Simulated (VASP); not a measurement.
OSZICAR of a VASP run on Cu:

OSZICAR:
```
       N       E                     dE             d eps       ncg     rms          rms(c)
DAV:   1    -0.331273141399E+02   -0.33127E+02   -0.59572E-05 16445   0.355E-01    0.238E-02
DAV:   2    -0.331273574615E+02   -0.43322E-04   -0.47802E-04 16333   0.946E-01    0.465E-02
DAV:   3    -0.331273076722E+02    0.49789E-04   -0.37839E-04 16275   0.742E-01    0.168E-02
DAV:   4    -0.331273000862E+02    0.75859E-05   -0.41160E-05 16151   0.246E-01    0.111E-03
DAV:   5    -0.331273004900E+02   -0.40372E-06   -0.43730E-06 12009   0.257E-02
   1 F= -.33127300E+02 E0= -.33127169E+02  d E =-.393340E-03
```

Q: Which electronic solver shows in the log?

A: It is blocked Davidson (ALGO = Normal, or the opening steps of other solvers). The INCAR had ALGO = Normal.

Q: Can the final energy be trusted as converged?

A: The run converged. It stopped with EDIFF = 1E-6, NELM = 100 (PBE GGA, plane waves, VASP's PBE PAW potentials (set 64)).

The cell is a supercell of nine atoms, built from Cu (fcc) with its (111) planes slid along <112> at one boundary and not relaxed. Atoms across the slip are only 2.16 Å apart, so the energy is not that of perfect fcc Cu.
